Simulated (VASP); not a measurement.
Calculation: r2SCAN meta-GGA, VASP's PBE PAW potentials (set 64) (plane waves; VASP 6.6.1).

Gaps are without spin-orbit coupling.

```json
{
 "volume_per_atom": "13.69 Å³/atom",
 "band gap (over mesh and band path)": "4.10 eV",
 "smallest direct gap (over mesh and band path)": "4.16 eV"
}
```

Question: Which relaxed crystal gives these values?
A) GeO2, P3_221 (154)
B) MgF2, P4_2/mnm (136)
C) BeO, P6_3mc (186)
D) BaF2, Fm-3m (225)

Answer: A, GeO2, P3_221 (154)
